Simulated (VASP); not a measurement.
## Ga₂SbP (distorted ordered alloy on zincblende lattice): one LDA single-point calculation in two programs

```
P Sb Ga
1.0
     1.87870    1.24680    6.78260
    -2.08130    1.30230    6.83470
    -0.05320   -2.30210    6.76510
P Sb Ga
1 1 2
Direct
  0.01190 0.99700 0.97300
  0.49310 0.50050 0.49600
  0.66380 0.59580 0.64030
  0.12250 0.13260 0.10390
```

The two codes use different PAW datasets and cutoffs. VASP's cell holds 36 valence electrons and the unnamed code's 46. LDA means the Perdew–Zunger form with relativistic exchange in VASP and the Perdew–Wang form in the unnamed code. The unnamed code's stress includes a Pulay correction; VASP's doesn't.

Cutoffs: 520 eV in VASP, 420 eV in the unnamed code. k meshes: 6×6×6 and 6×6×6.

|  | VASP | unnamed code |
| --- | --- | --- |
| gap between bands v and c on the k mesh | 0.08 eV | 0.08 eV |
| least direct gap on the k mesh | 0.10 eV | 0.11 eV |
| pressure | 0.3 GPa | 0.1 GPa |
| largest force | 1.97 eV/Å | 1.97 eV/Å |

Forces (eV/Å), VASP:

| atom | Fx | Fy | Fz |
| --- | --- | --- | --- |
| P | 1.076 | -1.006 | 1.313 |
| Sb | -0.164 | -0.093 | 1.024 |
| Ga | -1.161 | 0.985 | -0.863 |
| Ga | 0.249 | 0.114 | -1.474 |

unnamed code:

```
atom      Fx      Fy      Fz
   P   1.076  -1.005   1.306
  Sb  -0.160  -0.092   0.999
  Ga  -1.161   0.984  -0.859
  Ga   0.245   0.112  -1.445
```

The LDA single point behind this (4 atoms in its input) took 10 min of wall time on one MPI rank of Intel Xeon Platinum 8488C. The command was `mpirun -np 1 vasp_std`. The host was shared with other jobs, which can slow a run.
